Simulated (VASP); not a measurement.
Set up this calculation in VASP 6.6.1, as the native input.

```
Task                   : relaxation of cell and atoms
Functional             : PBE
Potentials or basis    : VASP PAW PBE potentials, release 64 (Ge_d, Pd)
Cutoff                 : 520 eV
k mesh                 : 10 × 10 × 6
Occupations            : gaussian, width 0.1 eV
Spin                   : no spin polarisation
Further INCAR settings : ALGO = Normal; EDIFF = 1e-07; IBRION = 2; POTIM = 0.3; EDIFFG = -0.005; NSW = 60; ISIF = 3
```

The structure of GePd lies in POSCAR:

```
GePd                                    
1.0
    3.5103760405     -0.0000000000     -0.0000000000
    0.0000000000      3.5103760405      0.0000000000
   -0.0000000000      0.0000000000      5.2378665719
  Ge              Pd            
     2     2
Direct
     1.0000000000000000    0.5000000000000000    0.8344348730484700
     0.5000000000000000    0.0000000000000000    0.1655651269515301
     0.0000000000000000    0.5000000000000000    0.3393838870664931
     0.5000000000000000    0.0000000000000000    0.6606161129335067
```

The cell was built by a generator and needn't be a form met in nature.

One way to write it, as run:

INCAR

```
PREC = Accurate
ENCUT = 520
EDIFF = 1E-7
ISMEAR = 0
SIGMA = 0.1
LREAL = F
LASPH = T
NELM = 120
ALGO = Normal
ISIF = 3
LWAVE = F
LCHARG = F
GGA = PE
IBRION = 2
NSW = 60
EDIFFG = -0.005
POTIM = 0.3
KPAR = 4
```

KPOINTS

```
Automatic mesh
0
Gamma
  10 10 6
```

Potentials or basis: VASP PAW PBE potentials, release 64 (Ge_d, Pd).

Launch:

```console
$ cat potpaw_PBE.64/Ge_d/POTCAR potpaw_PBE.64/Pd/POTCAR > POTCAR
$ mpirun -np 4 vasp_std > vasp.out
```

Results of the run:

```json
{"Pressure after relaxing": "0.0 GPa", "Largest force after relaxing": "0.004 eV/Å", "Band gap on the k mesh": "none (metal or under the smearing width)"}
```

Caveat: the relaxation stopped at its first step, so nothing moved.

Run time: 22 s on 4 MPI ranks on AMD EPYC 9R45 (Zen 5), with other jobs on the host, peak memory 0.24 GiB a rank.
